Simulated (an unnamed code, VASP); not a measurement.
# CoIBr (1T-CoBrI monolayer) in two plane-wave programs, part 2 of 2

One calculation is typed for both programs; each brings its own data sets. How far apart do they land? The structure shown is the end of the unnamed-code relaxation below.

VASP 6.6.1 and the unnamed code.

So far: The starting structure; the unnamed code: relaxation, PBE with D3(BJ).

## 3. VASP: single point, PBE with D3(BJ)

Level of this step: PBE with D3(BJ), spin-polarised from a ferromagnetic start; plane waves and PAW (I, Co, Br) (VASP).

The same cell, functional, mesh and smearing now go to VASP, with its own data sets.

Lines of VASP's logs that name or quote its potential files are left out.

The input, INCAR:

```
SYSTEM = CoIBr
PREC = Accurate
ENCUT = 520
EDIFF = 1E-06
NELM = 200
ISMEAR = -1
SIGMA = 0.05
LREAL = .FALSE.
ALGO = Normal
GGA = PE
IVDW = 12
NBANDS = 20
ISPIN = 2
MAGMOM = -0.01 0.94 0.03
LASPH = .TRUE.
LMAXMIX = 4
LORBIT = 11
LWAVE = .FALSE.
LCHARG = .FALSE.
ISIF = 2
LDIPOL = .TRUE.
IDIPOL = 3
DIPOL = 0.5 0.5 0.502
LVHAR = .TRUE.
GGA_COMPAT = .FALSE.
NELMDL = -8
KPAR = 2
```

The input, POSCAR:

```
CoIBr
1.0
    3.7117681384      0.0000000000      0.0000000000
   -1.8558840692      3.2144855008      0.0000000000
    0.0000000000      0.0000000000     36.3626390714
I Co Br
1 1 1
Direct
    0.6666666667      0.3333333333      0.4623507465
    0.0000000000      1.0000000000      0.5028607831
    0.3333333334      0.6666666666      0.5397180007
```

The input, KPOINTS:

```
Automatic mesh
0
Gamma
12 12 1
0 0 0
```

PAW data sets: I, Co and Br (PBE family, release 64).

Command:

```console
$ mpirun -np 2 vasp_std
```

Numbers of over 12 decimals in the logs are rounded to 6 here.

What it wrote:

```text
[banner, memory and clock lines left out]
running    2 mpi-ranks, on    1 nodes
 distrk:  each k-point on    1 cores,    2 groups
 distr:  one band on    1 cores,    1 groups

 POSCAR found type information on POSCAR I CoBr
 POSCAR found :  3 types and       3 ions
 LDA part: xc-table for (Slater+PW92), standard interpolation
 POSCAR, INCAR and KPOINTS ok, starting setup
 FFT: planning ... GRIDC
 FFT: planning ... GRID_SOFT
 FFT: planning ... GRID
 WAVECAR not read
 entering main loop
       N       E                     dE             d eps       ncg     rms          rms(c)
DAV:   1     0.175710813862E+03    0.17571E+03   -0.65557E+03  1520   0.765E+02
DAV:   2     0.146324226836E+02   -0.16108E+03   -0.15166E+03  2192   0.186E+02
DAV:   3    -0.100626321222E+02   -0.24695E+02   -0.24175E+02  1956   0.734E+01
DAV:   4    -0.109759127234E+02   -0.91328E+00   -0.91005E+00  2096   0.177E+01
DAV:   5    -0.109978408921E+02   -0.21928E-01   -0.21924E-01  2340   0.259E+00
DAV:   6    -0.109980778303E+02   -0.23694E-03   -0.23693E-03  2132   0.228E-01
DAV:   7    -0.109980828190E+02   -0.49886E-05   -0.49885E-05  2380   0.366E-02
DAV:   8    -0.109980828734E+02   -0.54468E-07   -0.54499E-07  1876   0.403E-03    0.105E+01
DAV:   9    -0.118488682856E+02   -0.85079E+00   -0.10852E+01  1812   0.460E+01    0.118E+01
DAV:  10    -0.106118619716E+02    0.12370E+01   -0.76047E+00  2012   0.549E+01    0.524E+00
DAV:  11    -0.105517188220E+02    0.60143E-01   -0.66336E-01  2008   0.697E+00    0.236E+00
DAV:  12    -0.105261474894E+02    0.25571E-01   -0.96694E-02  2188   0.420E+00    0.766E-01
DAV:  13    -0.105282103638E+02   -0.20629E-02   -0.11209E-02  1920   0.610E-01    0.411E-01
DAV:  14    -0.105291119371E+02   -0.90157E-03   -0.13300E-03  2044   0.314E-01    0.160E-01
[...]
DAV:  28    -0.105307800927E+02   -0.88868E-04   -0.31072E-07  1752   0.231E-03    0.109E-03
DAV:  29    -0.105308411040E+02   -0.61011E-04   -0.14898E-07  1668   0.129E-03    0.113E-03
DAV:  30    -0.105309030710E+02   -0.61967E-04   -0.22939E-07  1704   0.134E-03    0.683E-04
DAV:  31    -0.105309219931E+02   -0.18922E-04   -0.47812E-08  1736   0.831E-04    0.366E-04
DAV:  32    -0.105309295481E+02   -0.75550E-05   -0.13541E-08  1532   0.395E-04    0.162E-04
DAV:  33    -0.105309344860E+02   -0.49378E-05   -0.12394E-08  1596   0.299E-04    0.916E-05
DAV:  34    -0.105309356340E+02   -0.11480E-05   -0.15337E-09  1696   0.170E-04    0.708E-05
DAV:  35    -0.105309361281E+02   -0.49414E-06   -0.50553E-10  1576   0.132E-04
   1 F= -.11242809E+02 E0= -.11230894E+02  d E =-.238297E-01  mag=     1.0014
```

Parts of OUTCAR (step 3):

```text
ion  position               nearest neighbor table
   1  0.667  0.333  0.462-   2 2.60   2 2.60   2 2.60
   2  0.000  0.000  0.503-   3 2.53   3 2.53   3 2.53   1 2.60   1 2.60   1 2.60
   3  0.333  0.667  0.540-   2 2.53   2 2.53   2 2.53

  LATTYP: Found a hexagonal cell.
 ALAT       =     3.7117681384
 C/A-ratio  =     9.7965814985

 Subroutine GETGRP returns: Found  6 space group operations
 (whereof  6 operations were pure point group operations)

The static configuration has the point symmetry C_3v.

 Found     19 irreducible k-points:

   k-points           NKPTS =     19   k-points in BZ     NKDIM =     19   number of bands    NBANDS=     20

   dimension x,y,z NGX =    28 NGY =   28 NGZ =  270
   dimension x,y,z NGXF=    56 NGYF=   56 NGZF=  540

   ENCUT  =  520.0 eV  38.22 Ry    6.18 a.u.   6.90  6.90 67.61*2*pi/ulx,y,z

   NELECT =      23.0000    total number of electrons

 k-points in reciprocal lattice and weights: Automatic mesh
   0.00000000  0.00000000  0.00000000       0.007
   0.08333333 -0.00000000  0.00000000       0.042
   0.16666667 -0.00000000  0.00000000       0.042
   0.25000000 -0.00000000  0.00000000       0.042
   0.33333333  0.00000000  0.00000000       0.042
   0.41666667  0.00000000  0.00000000       0.042
   0.50000000 -0.00000000  0.00000000       0.021
   0.08333333  0.08333333  0.00000000       0.042
   0.16666667  0.08333333  0.00000000       0.083
[...]
0.33333333  0.25000000  0.00000000       0.083
   0.33333333  0.33333333  0.00000000       0.014

 dipolmoment           0.000000      0.000000      0.050996 electrons x Angstroem

 average (electrostatic) potential at core
       1 -99.9638       2 -91.2825       3 -69.4204

 E-fermi :  -3.1495

 spin component 1
 k-point     1 :       0.0000    0.0000    0.0000
  band No.  band energies     occupation
    ...
      7      -4.7213      1.00000
      8      -4.7213      1.00000
      9      -4.5399      1.00000
     10      -4.5399      1.00000
     11      -4.1760      1.00000
     12      -2.5625      0.00001
     13      -2.5625      0.00001
     14       0.2864      0.00000
     15       1.1404      0.00000
     16       1.4995      0.00000
    ...

 k-point     2 :       0.0833   -0.0000    0.0000
  band No.  band energies     occupation
    ...
      7      -5.2711      1.00000
      8      -5.0217      1.00000
      9      -4.4771      1.00000
     10      -4.2979      1.00000
     11      -4.0412      1.00000
     12      -2.8615      0.00314
     13      -2.6362      0.00003
     14       0.4880      0.00000
     15       1.3089      0.00000
     16       1.6060      0.00000
    ...

 k-point     3 :       0.1667   -0.0000    0.0000
  band No.  band energies     occupation
    ...
      8      -5.2828      1.00000
      9      -4.5003      1.00000
     10      -4.0994      1.00000
     11      -3.9328      1.00000
     12      -3.3605      0.98552
     13      -2.7866      0.00070
     14       0.9157      0.00000
     15       1.6624      0.00000
     16       1.8880      0.00000
     17       2.0935      0.00000
    ...

 k-point     4 :       0.2500   -0.0000    0.0000
  band No.  band energies     occupation
    ...
      8      -5.4237      1.00000
      9      -4.5425      1.00000
     10      -4.0574      1.00000
     11      -3.9358      1.00000
     12      -3.5037      0.99916
     13      -2.8849      0.00500
     14       1.2498      0.00000
     15       1.5174      0.00000
     16       2.1920      0.00000
     17       2.3797      0.00000
    ...

 k-point     5 :       0.3333    0.0000    0.0000
  band No.  band energies     occupation
    ...
      8      -5.8131      1.00000
      9      -4.5864      1.00000
     10      -4.1320      1.00000
     11      -4.0021      1.00000
     12      -3.3135      0.96374
     13      -2.8957      0.00620
     14       0.7271      0.00000
     15       1.8951      0.00000
     16       2.3476      0.00000
     17       3.0559      0.00000
    ...

 k-point     6 :       0.4167    0.0000    0.0000
  band No.  band energies     occupation
    ...
      7      -6.1988      1.00000
      8      -6.1858      1.00000
      9      -4.6230      1.00000
     10      -4.2199      1.00000
     11      -4.0916      1.00000
     12      -3.0994      0.26823
     13      -2.8743      0.00405
     14       0.3475      0.00000
     15       1.8329      0.00000
     16       2.6515      0.00000
    ...

 Edisp (eV)   -0.71187

  Total      -0.02522    -0.02522    -0.00870     0.00000     0.00000    -0.00000
  in kB      -0.09312    -0.09312    -0.03213     0.00000     0.00000    -0.00000
  external pressure =       -0.07 kB  Pullay stress =        0.00 kB

  energy-cutoff  :      520.00
  volume of cell :      433.86
      direct lattice vectors                 reciprocal lattice vectors
     3.711768138  0.000000000  0.000000000     0.269413380  0.155545887  0.000000000
    -1.855884069  3.214485501  0.000000000     0.000000000  0.311091775  0.000000000
     0.000000000  0.000000000 36.362639071     0.000000000  0.000000000  0.027500754

 POSITION                                       TOTAL-FORCE (eV/Angst)
 -----------------------------------------------------------------------------------
      1.85588      1.07150     16.81229         0.000000      0.000000      0.004193
      0.00000      0.00000     18.28535         0.000000      0.000000     -0.004740
      0.00000      2.14299     19.62557        -0.000000      0.000000      0.000547
 -----------------------------------------------------------------------------------
    total drift:                               -0.000000      0.000000      0.000139

  FREE ENERGIE OF THE ION-ELECTRON SYSTEM (eV)
  ---------------------------------------------------
  free  energy   TOTEN  =       -11.2428086632 eV

  energy  without entropy=      -11.2189789810  energy(sigma->0) =      -11.23089382

 vacuum level on the upper side and lower side of the slab         2.086         1.312

 total charge
# of ion       s       p       d       tot
------------------------------------------
    1        1.516   2.731   0.054   4.301
    2        0.323   0.356   7.370   8.048
    3        1.615   3.195   0.035   4.844
--------------------------------------------------
tot          3.454   6.281   7.458  17.194

 magnetization (x)
# of ion       s       p       d       tot
------------------------------------------
    1        0.006  -0.023   0.006  -0.012
    2        0.004   0.004   0.926   0.934
    3        0.006   0.019   0.002   0.028
--------------------------------------------------
tot          0.016  -0.000   0.933   0.950

[... 6 further parts left out ...]
```

The cell holds one magnetic atom, so no antiferromagnetic order fits into it.

## 4. Differences

Known differences besides the potentials themselves: VASP starts from the moments at which the unnamed code ended; the unnamed code cuts the interaction across the vacuum, VASP repeats the sheet with a dipole correction (LDIPOL); the data sets hold 41 valence electrons in the unnamed code (on its PAW soft_1 files) and 23 in VASP; the cutoff is 420 eV in the unnamed code and 520 eV in VASP; site moments are counted in spheres of each program's own size. Total energies have different zeros and are not compared.

The two programs side by side:

| quantity | unnamed code | VASP | difference |
| --- | --- | --- | --- |
| total moment (μB) | 1.00 | 1.00 | 0.00 |
| moment on Co2 (μB) | 0.94 | 0.93 | 0.00 |

The largest component of a force difference here is 5 meV/Å. Where the cell holds vacuum, a pressure given here is an average over it and none of the material.

## 5. Results

| Quantity | Value |
| --- | --- |
| difference in total moment (single point, PBE with D3(BJ)) | 1.3e-4 μB |

The difference in total moment is 1.3e-4 μB (single point, PBE with D3(BJ)). The data sets hold unlike numbers of valence electrons (41 in the unnamed code and 23 in VASP), so part of the differences may come from the potentials. How closely two codes agree says nothing of how well the functional describes the real material.

[Lines on the potential files, build, host, timing and source positions are cut from VASP's logs without a mark.]

[Logs are printed without paths, hosts, clocks, repeated set-up lines and the standing remarks that a program may print on its own settings, such as how far it seeks lower states.]

[Hosts, paths, dates, database ids (printed as entryN), source tags and the programs' standing remarks are cut or masked in the printed files.]

[VASP runs that did not converge can be left out without a line of their own.]
